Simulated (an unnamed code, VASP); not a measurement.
# PbSe in two plane-wave programs

One calculation is typed for both programs; each brings its own data sets. How far apart do they land? The cell is taken from a series of runs on this material, whose earlier steps may have relaxed, scaled, displaced or heated it; both programs get it as it stands.

Main program and level: unnamed code; plane waves, with VASP 6.6.1 beside it; HSE06.

## 1. The structure

The structure is cubic, space group Fm-3m (No. 225). Conventional cell: a = 6.124 Å, b = 6.124 Å, c = 6.124 Å, α = 90.00°, β = 90.00°, γ = 90.00°. Pb has 6 Se at 3.06 Å nearest. Se has 6 Pb at 3.06 Å nearest. Farther neighbours and most contacts between anions are not listed.

As a file:

```cif
data_structure
_symmetry_space_group_name_H-M 'P 1'
_symmetry_Int_Tables_number 1
_cell_length_a 4.3303
_cell_length_b 4.3303
_cell_length_c 4.3303
_cell_angle_alpha 60.000
_cell_angle_beta 60.000
_cell_angle_gamma 60.000
_cell_volume 57.42
loop_
_atom_site_label
_atom_site_type_symbol
_atom_site_fract_x
_atom_site_fract_y
_atom_site_fract_z
_atom_site_occupancy
Pb1 Pb 0.00000 0.00000 0.00000 1
Se2 Se 0.50000 0.50000 0.50000 1
```

## 2. The unnamed code: single point, HSE06

The unnamed code runs on its default PAW (the set named soft_2) files.

With cell and atoms fixed, the geometry can't cause a difference; cores, projectors, grids and the points listed under the comparison can.

input.yaml reads:

```yaml
crystal:
  lattice:
    - [0.0, 3.062, 3.062]
    - [3.062, 0.0, 3.062]
    - [3.062, 3.062, 0.0]
  atoms:
    - { symbol: Pb, position: [0.0, 0.0, 0.0] }
    - { symbol: Se, position: [0.5, 0.5, 0.5] }
hamiltonian:
  xc: hse06
kpoints:
  mp_grid: { grid: [6, 6, 6] }
scf:
  occupations: { method: fixed }
  convergence: { dr2_threshold: 1.0e-11 }
output:
  eigenstates:
    kpoints:
      - [0.504135153, 0.495864847, 0.5]
      - [0.502756769, 0.497243231, 0.5]
      - [0.501378384, 0.498621616, 0.5]
      - [0.5, 0.5, 0.5]
      - [0.498621616, 0.501378384, 0.5]
      - [0.497243231, 0.502756769, 0.5]
      - [0.495864847, 0.504135153, 0.5]
      - [0.493247324, 0.493247324, 0.493247324]
      - [0.495498216, 0.495498216, 0.495498216]
      - [0.497749108, 0.497749108, 0.497749108]
      - [0.5, 0.5, 0.5]
      - [0.502250892, 0.502250892, 0.502250892]
      - [0.504501784, 0.504501784, 0.504501784]
      - [0.506752676, 0.506752676, 0.506752676]
```

On the command line:

```
dft run input.yaml --threads 2 --pin off --max-ram 4096MiB --backend cpu --events-out ev --progress --plain --runs-dir out
```

Numbers of over 12 decimals in the logs are rounded to 6 here.

Output:

```text
Engine: dft, aarch64-unknown-linux-gnu
Pseudopotentials: kind: paw
Pseudopotential: Pb, paw, valence charge 14, recommended cutoff 420 eV (normal), Pb.paw
Pseudopotential: Se, paw, valence charge 16, recommended cutoff 420 eV (normal), Se.paw
Functional definition: HSE06
  parameter a = 0.25
  parameter omega = 0.11/bohr
  exchange = pbe_x - a*pbe_x_sr(omega) + a*exact_x_sr(omega)
  correlation = pbe_c
davidson cushion auto → on  (no smearing: the cushion is to keep the highest requested band from converging to the state above it; pin scf.eigensolver.cushion to override)
Crystal: 2 atoms, lattice volume = 57.418 Å³
Basis set: ecut = 420 eV, 1139 PW (Γ)
Bands: 19, of which v1, the nominal top of the filled ones, is band 15 counted from 1 (14 counted from 0)
Symmetry: 48 space group operations
Space group: Fm-3m (ITA 225), of the structure as read, at distance tolerance 3.9e-5 Å
k-points: 16 of 216
Non-local potential: Pb, projectors of the file, l = 0: 2, l = 1: 2, l = 2: 2, l = 3: 2
Non-local potential: Se, projectors of the file, l = 0: 2, l = 1: 2, l = 2: 3, l = 3: 1
PAW form: soft (Blöchl's): semilocal exchange-correlation on the pseudo side does not see the compensation charge
PAW frozen core: Pb, regenerated for the run's functional, and the local potential with it (the file was generated under x = pbe(κ = 0.804, μ = 0.219515), c = pbe(β = 0.066725))
PAW frozen core: Se, regenerated for the run's functional, and the local potential with it (the file was generated under x = pbe(κ = 0.804, μ = 0.219515), c = pbe(β = 0.066725))
PAW one-centre angular grid: Pb, 590 points (default); XC on 64 Gauss nodes
PAW one-centre angular grid: Se, 590 points (default); XC on 64 Gauss nodes
Initial density: superposition of atomic densities (neutral atoms: chi_scale 0, normalization atom), corrected by the library's trained network
Initial wavefunctions: pseudopotential atomic-orbital guess
Functional: x = pbe(κ = 0.804, μ = 0.219515), c = pbe(β = 0.066725), warm-up for x = pbe(κ = 0.804, μ = 0.219515) + 0.25 (exact − pbe) at short range (hse, ω = 0.207870 Å⁻¹), c = pbe(β = 0.066725); HSE06 as pw.x's `hse` composes it (authors' and Libxc's form: `xc: wpbeh`)
SCF iter   1: F=—  HF=-17376.607563 eV  |F-HF|=—  |Δ(HF+E_count)|=         —  Δρ=7.78e-4  dr2=2.69e-4  ethr=1.77e-3  ⟨swp⟩=8.9  Hψ=1288  notcnv=0
preconditioner: auto → none  [insulator: Δε(μ)=0.291 eV  Ē_g=15.339 eV  n_scr=14 (ndim 8)  ℏωp=21.9 eV  f_vac=0.020]
SCF iter   2: F=—  HF=-17376.607866 eV  |F-HF|=—  |Δ(HF+E_count)|=   3.03e-4  Δρ=2.89e-4  dr2=5.74e-5  ethr=8.97e-7  ⟨swp⟩=5.8  Hψ=1236  notcnv=0  defer=1
iter 3 solved again at ethr=1.50e-8 eV; its pass at ethr=1.91e-7 eV (dr2=4.51e-6 eV) is discarded
SCF iter   3: F=-17376.607893 eV  HF=-17376.607882 eV  |F-HF|=1.06e-5  |Δ(HF+E_count)|=   1.67e-5  Δρ=1.27e-4  dr2=4.57e-6  ethr=1.50e-8  ⟨swp⟩=2.6  Hψ=1504  notcnv=0
SCF 1 stopped early in 3 iterations: F = -17376.607893 eV  dr2 = 4.57e-6
  greatest PAW one-centre occupation: 1.000 electrons in one spin orbital (limit 2), on the Se atom at site 1 (counted from 0), in its partial waves of l = 2
Initial density: handed on by an earlier stage of this run
Initial wavefunctions: those handed on with the density
Functional: x = pbe(κ = 0.804, μ = 0.219515) + 0.25 (exact − pbe) at short range (hse, ω = 0.207870 Å⁻¹), c = pbe(β = 0.066725); HSE06 as pw.x's `hse` composes it (authors' and Libxc's form: `xc: wpbeh`)
Exchange kernel: α = 0.2500, screened, ω = 0.2079 Å⁻¹, Wigner–Seitz truncation, v(0) = 1046.8465 eV·Å³, q-mesh 6×6×6, nearest image of the exchange supercell L = 25.98 Å, pair-density grid 18×18×18, without the augmentation charges, whose exchange is taken in its separable form by FFT convolution over the k-point mesh (sized by the pseudopotential files, 24×24×24 at the most), smooth part of the exact exchange by density-matrix convolution
Frozen-core exchange: fock
SCF iter   1: F=—  HF=-17381.744010 eV  |F-HF|=—  |Δ(HF+E_count)|=         —  Δρ=5.52e-3  dr2=1.68e-2  ethr=1.52e-7  ⟨swp⟩=8.0  Hψ=1806  notcnv=0
preconditioner: auto → none  [insulator: Δε(μ)=0.684 eV  Ē_g=17.156 eV  n_scr=14 (ndim 8)  ℏωp=21.9 eV  f_vac=0.021]
SCF iter   2: F=—  HF=-17381.734972 eV  |F-HF|=—  |Δ(HF+E_count)|=   9.04e-3  Δρ=2.37e-3  dr2=3.47e-3  ethr=1.52e-7  ⟨swp⟩=5.0  Hψ=1346  notcnv=0
SCF iter   3: F=—  HF=-17381.734510 eV  |F-HF|=—  |Δ(HF+E_count)|=   4.62e-4  Δρ=7.34e-4  dr2=9.53e-4  ethr=1.52e-7  ⟨swp⟩=4.0  Hψ=1170  notcnv=0
SCF iter   4: F=—  HF=-17381.740762 eV  |F-HF|=—  |Δ(HF+E_count)|=   6.25e-3  Δρ=7.62e-4  dr2=2.99e-4  ethr=1.52e-7  ⟨swp⟩=4.7  Hψ=1288  notcnv=0
SCF iter   5: F=—  HF=-17381.740662 eV  |F-HF|=—  |Δ(HF+E_count)|=   9.95e-5  Δρ=1.04e-4  dr2=1.27e-5  ethr=1.52e-7  ⟨swp⟩=3.9  Hψ=997  notcnv=0
SCF iter   6: F=-17381.740738 eV  HF=-17381.740739 eV  |F-HF|=1.08e-6  |Δ(HF+E_count)|=   7.64e-5  Δρ=7.27e-5  dr2=2.78e-6  ethr=1.18e-8  ⟨swp⟩=4.1  Hψ=1095  notcnv=0
SCF 2 stopped early in 6 iterations: F = -17381.740738 eV  dr2 = 2.78e-6
hybrid outer 1: dexx = +7.079e-3 eV, tail = 4.90e-5 eV
Exchange kernel: α = 0.2500, screened, ω = 0.2079 Å⁻¹, Wigner–Seitz truncation, v(0) = 1046.8465 eV·Å³, q-mesh 6×6×6, nearest image of the exchange supercell L = 25.98 Å, pair-density grid 18×18×18, without the augmentation charges, whose exchange is taken in its separable form by FFT convolution over the k-point mesh (sized by the pseudopotential files, 24×24×24 at the most), smooth part of the exact exchange by density-matrix convolution
Frozen-core exchange: fock
SCF iter   1: F=—  HF=-17381.740772 eV  |F-HF|=—  |Δ(HF+E_count)|=         —  Δρ=4.46e-5  dr2=6.75e-7  ethr=8.17e-7  ⟨swp⟩=2.0  Hψ=672  notcnv=0
preconditioner: auto → none  [insulator: Δε(μ)=0.692 eV  Ē_g=17.136 eV  n_scr=14 (ndim 8)  ℏωp=21.9 eV  f_vac=0.024]
SCF iter   2: F=—  HF=-17381.740773 eV  |F-HF|=—  |Δ(HF+E_count)|=   6.58e-7  Δρ=2.39e-5  dr2=1.80e-7  ethr=2.00e-9  ⟨swp⟩=4.4  Hψ=1199  notcnv=0
SCF iter   3: F=—  HF=-17381.740773 eV  |F-HF|=—  |Δ(HF+E_count)|=   2.79e-9  Δρ=9.60e-6  dr2=7.71e-8  ethr=3.51e-10  ⟨swp⟩=2.2  Hψ=676  notcnv=0
SCF iter   4: F=—  HF=-17381.740773 eV  |F-HF|=—  |Δ(HF+E_count)|=   3.40e-7  Δρ=7.42e-6  dr2=3.51e-8  ethr=5.41e-11  ⟨swp⟩=4.4  Hψ=1213  notcnv=0
iter 5 solved again at ethr=1.89e-12 eV; its pass at ethr=5.41e-11 eV (dr2=5.68e-10 eV) is discarded
SCF iter   5: F=—  HF=-17381.740773 eV  |F-HF|=—  |Δ(HF+E_count)|=   1.11e-8  Δρ=8.77e-7  dr2=9.66e-10  ethr=1.89e-12  ⟨swp⟩=3.2  Hψ=1511  notcnv=0
SCF iter   6: F=—  HF=-17381.740773 eV  |F-HF|=—  |Δ(HF+E_count)|=   2.21e-9  Δρ=7.42e-7  dr2=4.39e-10  ethr=1.86e-12  ⟨swp⟩=3.9  Hψ=906  notcnv=0
SCF iter   7: F=—  HF=-17381.740773 eV  |F-HF|=—  |Δ(HF+E_count)|=  1.96e-10  Δρ=1.42e-7  dr2=6.82e-12  ethr=1.33e-12  ⟨swp⟩=3.0  Hψ=749  notcnv=0
SCF iter   8: F=-17381.740773 eV  HF=-17381.740773 eV  |F-HF|=0.00e0  |Δ(HF+E_count)|=  1.09e-11  Δρ=2.01e-8  dr2=9.53e-13  ethr=1.00e-12  ⟨swp⟩=2.0  Hψ=672  notcnv=0
SCF 3 converged in 8 iterations: F = -17381.740773 eV  dr2 = 9.53e-13
hybrid outer 2: dexx = +3.643e-7 eV, tail = 1.07e-8 eV, Δε = 1.98e-3 eV (about 5.30e-5 eV left of the loop's levels)
NSCF: frozen V_eff on 14 k-points
hybrid SCF converged: 2 outer / 14 inner (+3 warm-up), last move |dexx| = 3.64e-7 eV, tail = 1.07e-8 eV
Stability not checked: this state was not tested for a lower state beside it, because the functional holds exact exchange (a hybrid, or Hartree-Fock), whose exchange loop this test does not read (fock_operator; see scf.lower_state_search)
Free energy (F): -17381.740773 eV
Frozen-core exchange: fock
Harris-Foulkes:  -17381.740773 eV  (|F-HF|=0.00e0)
Internal energy: -17381.740773 eV  (E = F + TS)
E sigma→0 (E₀):  -17381.740773 eV
Fermi energy:    8.746848 eV
--- Per-component energies (eV) ---
  E_band       = -496.919904
  E_kinetic    = 404.772213
  E_local      = -3529.828994  (includes V_loc(G=0)·N_el)
  E_nonlocal   = -246.516952
  E_hartree    = 1645.775561
  E_xc         = -260.002083
  E_vxc        = -185.095463  (∫ρ·V_xc dr)
  E_exx        = -99.572192  (= α·E_x^exact, valence–valence)
  E_paw        = -12285.248324  (= ΣΔE_a)
  E_vpaw       = -32.657357  (= ΣTr[D̂ρ^β])
  E_aug_tail   = -0.000502  (compensation charges beyond the density's cutoff)
  E_ewald      = -3010.379432
  E_core_change = -0.740068  (= ΣΔE_core)
  E_smearing   = -0.000000  (= −TS)
  E_closure    = 0.000000  (closes the sum)
  Σ components = -17381.740773   (vs F -17381.740773, Δ=-3.64e-12)
--- Band table (eV; the first three rows and the last of 16) ---
  k-point 0: bands = [... 11 lower, 2.0943, 6.5393, 6.5393, 6.5393, 14.2040, 14.2040, 14.2040, 15.8852]
  k-point 1: bands = [... 11 lower, 1.2819, 6.6185, 6.6185, 7.1250, 12.4579, 13.0205, 13.0205, 15.6846]
  k-point 2: bands = [... 11 lower, -0.1455, 6.8256, 6.8256, 8.0593, 10.5057, 11.5113, 11.5113, 16.5073]
  k-point 15: bands = [... 11 lower, 0.2276, 3.5289, 4.4674, 6.8818, 12.2627, 13.6975, 15.0181, 16.1073]
```

It took 1.8 min on 2 threads of Arm Neoverse V2, shared host; peak memory 1.9 GiB.

## 3. VASP: single point, HSE06

The same cell, functional and mesh now go to VASP, with its own data sets.

Lines of VASP's logs that name or quote its potential files are left out.

The run reads the wave functions of an earlier VASP run, which isn't shown here.

INCAR reads:

```
SYSTEM = PbSe
PREC = Accurate
ENCUT = 400
EDIFF = 1E-06
NELM = 100
ISMEAR = 0
SIGMA = 0.01
LREAL = .FALSE.
ALGO = Normal
LHFCALC = .TRUE.
AEXX = 0.25
GGA = PE
HFSCREEN = 0.208
LASPH = .TRUE.
NBANDS = 16
PRECFOCK = Fast
LORBIT = 11
LWAVE = .FALSE.
LCHARG = .FALSE.
KPAR = 8
ISIF = 2
```

POSCAR reads:

```
PbSe
1.0
    0.0000000000      3.0620000000      3.0620000000
    3.0620000000      0.0000000000      3.0620000000
    3.0620000000      3.0620000000      0.0000000000
Pb Se
1 1
Direct
    0.0000000000      0.0000000000      0.0000000000
    0.5000000000      0.5000000000      0.5000000000
```

KPOINTS reads:

```
Automatic mesh
0
Gamma
6 6 6
0 0 0
```

The projector-augmented-wave data sets are Pb_d and Se (PBE family, release 64).

On the command line:

```
mpirun -np 8 vasp_std
```

Output:

```text
[banner, memory and clock lines left out]
running    8 mpi-ranks, on    1 nodes
 distrk:  each k-point on    1 cores,    8 groups
 distr:  one band on    1 cores,    1 groups

 POSCAR found type information on POSCAR PbSe
 POSCAR found :  2 types and       2 ions
|                                                                             |
|           W    W    AA    RRRRR   N    N  II  N    N   GGGG   !!!           |
|           W    W   A  A   R    R  NN   N  II  NN   N  G    G  !!!           |
|           W    W  A    A  R    R  N N  N  II  N N  N  G       !!!           |
|           W WW W  AAAAAA  RRRRR   N  N N  II  N  N N  G  GGG   !            |
|           WW  WW  A    A  R   R   N   NN  II  N   NN  G    G                |
|           W    W  A    A  R    R  N    N  II  N    N   GGGG   !!!           |
|                                                                             |
|     For optimal performance we recommend to set                             |
|       NCORE = 2 up to number-of-cores-per-socket                            |
|     NCORE specifies how many cores store one orbital (NPAR=cpu/NCORE).      |
|     This setting can greatly improve the performance of VASP for DFT.       |
|     The default, NCORE=1 might be grossly inefficient on modern             |
|     multi-core architectures or massively parallel machines. Do your        |
|     Unfortunately you need to use the default for GW and RPA                |
|     calculations (for HF NCORE is supported but not extensively tested      |
|     yet).                                                                   |
|                                                                             |

 LDA part: xc-table for (Slater+PW92), standard interpolation
 found WAVECAR, reading the header
 POSCAR, INCAR and KPOINTS ok, starting setup
 FFT: planning ... GRIDC
 FFT: planning ... GRID_SOFT
 FFT: planning ... GRID
 reading WAVECAR
 the WAVECAR file was read successfully
 initial charge from wavefunction
 entering main loop
       N       E                     dE             d eps       ncg     rms          rms(c)
DAV:   1    -0.973114945840E+01   -0.97311E+01   -0.50455E-01   560   0.821E+00    0.145E+00
DAV:   2    -0.973575856273E+01   -0.46091E-02   -0.27533E-02   536   0.103E+00    0.933E-01
DAV:   3    -0.973415124900E+01    0.16073E-02   -0.24015E-03   792   0.516E-01    0.549E-01
DAV:   4    -0.973380573683E+01    0.34551E-03   -0.63693E-04   656   0.243E-01    0.309E-01
DAV:   5    -0.973371913403E+01    0.86603E-04   -0.10521E-04   696   0.110E-01    0.169E-01
DAV:   6    -0.973368422394E+01    0.34910E-04   -0.17154E-05   640   0.491E-02    0.896E-02
DAV:   7    -0.973367242281E+01    0.11801E-04   -0.76806E-06   616   0.245E-02    0.455E-02
DAV:   8    -0.973366968873E+01    0.27341E-05   -0.23385E-06   592   0.120E-02    0.227E-02
DAV:   9    -0.973366917764E+01    0.51109E-06   -0.71773E-07   352   0.685E-03
   1 F= -.97336692E+01 E0= -.97336692E+01  d E =-.197715E-15
```

Parts of OUTCAR (step 3):

```text
ion  position               nearest neighbor table
   1  0.000  0.000  0.000-   2 3.06   2 3.06   2 3.06   2 3.06   2 3.06   2 3.06
   2  0.500  0.500  0.500-   1 3.06   1 3.06   1 3.06   1 3.06   1 3.06   1 3.06

  LATTYP: Found a face centered cubic cell.
 ALAT       =     6.1240000000

 Subroutine GETGRP returns: Found 48 space group operations
 (whereof 48 operations were pure point group operations)

The static configuration has the point symmetry O_h .

 Found     16 irreducible k-points:

   k-points           NKPTS =     16   k-points in BZ     NKDIM =    216   number of bands    NBANDS=     16

   dimension x,y,z NGX =    28 NGY =   28 NGZ =   28
   dimension x,y,z NGXF=    56 NGYF=   56 NGZF=   56

   ENCUT  =  400.0 eV  29.40 Ry    5.42 a.u.   7.06  7.06  7.06*2*pi/ulx,y,z

   NELECT =      20.0000    total number of electrons

 k-points in reciprocal lattice and weights: Automatic mesh
   0.00000000  0.00000000  0.00000000       0.005
   0.16666667  0.00000000  0.00000000       0.037
   0.33333333  0.00000000  0.00000000       0.037
   0.50000000  0.00000000  0.00000000       0.019
   0.16666667  0.16666667  0.00000000       0.028
   0.33333333  0.16666667  0.00000000       0.111
   0.50000000  0.16666667  0.00000000       0.111
  -0.33333333  0.16666667  0.00000000       0.111
  -0.16666667  0.16666667  0.00000000       0.056
[...]
-0.33333333  0.33333333  0.16666667       0.111
  -0.33333333  0.50000000  0.16666667       0.056

  exchange ACFDT corr.  =         0.00000000  see jH, gK, PRB 81, 115126

 average (electrostatic) potential at core
       1 -86.6237       2 -49.1905

 E-fermi :   4.8271

 k-point     1 :       0.0000    0.0000    0.0000
  band No.  band energies     occupation
    ...
      6     -10.2586      2.00000
      7      -1.8838      2.00000
      8       2.5764      2.00000
      9       2.5764      2.00000
     10       2.5764      2.00000
     11      10.2483      0.00000
     12      10.2483      0.00000
     13      10.2483      0.00000
     14      11.9230      0.00000
     15      11.9230      0.00000
    ...

 k-point     2 :       0.1667    0.0000    0.0000
  band No.  band energies     occupation
    ...
      6     -10.0306      2.00000
      7      -2.6915      2.00000
      8       2.6549      2.00000
      9       2.6549      2.00000
     10       3.1587      2.00000
     11       8.4999      0.00000
     12       9.0639      0.00000
     13       9.0639      0.00000
     14      11.7305      0.00000
     15      12.5434      0.00000
    ...

 k-point     3 :       0.3333    0.0000    0.0000
  band No.  band energies     occupation
    ...
      6      -9.4655      2.00000
      7      -4.1119      2.00000
      8       2.8602      2.00000
      9       2.8602      2.00000
     10       4.0904      2.00000
     11       6.5456      0.00000
     12       7.5566      0.00000
     13       7.5566      0.00000
     14      12.5524      0.00000
     15      14.0890      0.00000
    ...

  Total        0.3959258      0.3959258      0.3959258     -0.0000000      0.0000000      0.0000000
  in kB       11.0478771     11.0478771     11.0478771     -0.0000000      0.0000000      0.0000000
  external PRESSURE =      11.0478771 kB  Pullay stress =       0.0000000 kB

  energy-cutoff  :      400.00
  volume of cell :       57.42
      direct lattice vectors                 reciprocal lattice vectors
     0.000000000  3.062000000  3.062000000    -0.163291966  0.163291966  0.163291966
     3.062000000  0.000000000  3.062000000     0.163291966 -0.163291966  0.163291966
     3.062000000  3.062000000  0.000000000     0.163291966  0.163291966 -0.163291966

 POSITION                                       TOTAL-FORCE (eV/Angst)
 -----------------------------------------------------------------------------------
      0.00000      0.00000      0.00000        -0.000000     -0.000000     -0.000000
      3.06200      3.06200      3.06200         0.000000      0.000000      0.000000
 -----------------------------------------------------------------------------------
    total drift:                               -0.000004     -0.000005     -0.000005

  FREE ENERGIE OF THE ION-ELECTRON SYSTEM (eV)
  ---------------------------------------------------
  free  energy   TOTEN  =        -9.7336691776 eV

  energy  without entropy=       -9.7336691776  energy(sigma->0) =       -9.73366918

 total charge
# of ion       s       p       d       tot
------------------------------------------
    1        1.512   0.495   9.846  11.853
    2        1.475   2.388   0.016   3.879
--------------------------------------------------
tot          2.987   2.883   9.862  15.732

[... 3 further parts left out ...]
```

The run ends at a pressure of 1.10 GPa.

## 4. Side by side

Known differences besides the potentials themselves: exact exchange at q = 0 is treated differently, which shows on coarse meshes; VASP keeps PBE cores, the unnamed code makes them for the functional; fixed occupations in the unnamed code, narrow Gaussian smearing in VASP; the data sets hold 30 valence electrons in the unnamed code (on its default PAW (the set named soft_2) files) and 20 in VASP; the cutoff is 420 eV in the unnamed code and 400 eV in VASP; VASP takes a coarser grid for exact exchange (PRECFOCK = Fast). Total energies have different zeros and are not compared.

Both answers:

```
              quantity  unnamed  VASP  difference
gap on the k mesh (eV)   0.692  0.705      -0.013
```

A gap on the mesh is an upper bound, since the band edges may lie between its points; neither run holds spin-orbit coupling, which can move the band edges of a compound of Pb.

## 5. Summary of results

```
difference in gap on the k mesh (single point, HSE06) : -0.013 eV
```

What this shows: The difference in gap on the k mesh is -0.013 eV (single point, HSE06), within the 0.08 eV picked in this series as the mark of a large difference. The data sets hold unlike numbers of valence electrons (30 in the unnamed code and 20 in VASP), so part of the differences may come from the potentials. How closely two codes agree says nothing of how well the functional describes the real material.

[Lines on the potential files, build, host, timing and source positions are cut from VASP's logs without a mark.]

[Logs are printed without paths, hosts, clocks, repeated set-up lines and the standing remarks that a program may print on its own settings, such as how far it seeks lower states.]

[Hosts, paths, dates, database ids (printed as entryN), source tags and the programs' standing remarks are cut or masked in the printed files.]

[VASP runs that did not converge can be left out without a line of their own.]
